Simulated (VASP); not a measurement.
Calculation: LDA (Ceperley-Alder, Perdew-Zunger), VASP's LDA PAW potentials (set 64) (plane waves; VASP 6.6.1).

Input for VASP

INCAR:
```
ALGO = Normal
EDIFF = 1E-6
EDIFFG = -0.02
ENCUT = 620
IBRION = 2
ISIF = 3
ISMEAR = 0
LASPH = .TRUE.
LCHARG = .FALSE.
LMAXMIX = 4
LREAL = .FALSE.
LWAVE = .FALSE.
NELM = 100
NSW = 40
PREC = Accurate
PSTRESS = 450
SIGMA = 0.05
SYSTEM = ZrO2
```

File KPOINTS:
```
Automatic mesh
0
Gamma
8 8 8
0 0 0
```

File POSCAR:
```
ZrO2
1.0
  0.0000000000   2.4104640785   2.4104640785
  2.4104640785   0.0000000000   2.4104640785
  2.4104640785   2.4104640785   0.0000000000
Zr O
1 2
Cart
  4.8209281570   4.8209281570   4.8209281570
  1.2052320392   1.2052320392   1.2052320392
  3.6156961177   3.6156961177   3.6156961177
```

POTCAR, in this order: Zr_sv O (LDA.64 set). Program: vasp_std.

Task: What does the run give for the energy per atom (σ→0, without the pressure–volume term) and band gap (on the k-mesh)?

Result: 
The energy per atom (σ→0) is -10.294 eV/atom and the band gap (on the k-mesh) is 3.64 eV.

OSZICAR:
```
...
DAV:   7    -0.309214858992E+02    0.37901E-01   -0.11447E+00  1264   0.889E+00    0.944E+00
DAV:   8    -0.308857274742E+02    0.35758E-01   -0.14458E-01  1200   0.393E+00    0.540E-01
DAV:   9    -0.308830118128E+02    0.27157E-02   -0.26896E-02  1120   0.114E+00    0.287E-01
DAV:  10    -0.308829452141E+02    0.66599E-04   -0.44921E-03  1112   0.692E-01    0.199E-01
DAV:  11    -0.308829093514E+02    0.35863E-04   -0.71925E-04  1160   0.264E-01    0.775E-02
DAV:  12    -0.308828949943E+02    0.14357E-04   -0.57774E-05  1152   0.687E-02    0.430E-03
DAV:  13    -0.308828949459E+02    0.48345E-07   -0.36343E-06  1120   0.171E-02
   1 F= -.23015446E+02 E0= -.23015446E+02  d E =-.230154E+02
```

The compound is ZrO2 in the fluorite structure, the high-temperature cubic form, which is unstable at 0 K and ambient pressure, where the monoclinic form is the stable one. With PSTRESS set, F and E0 in the last line of OSZICAR are enthalpies: they include the pressure–volume term. The cell was relaxed first under an external pressure of 45 GPa.
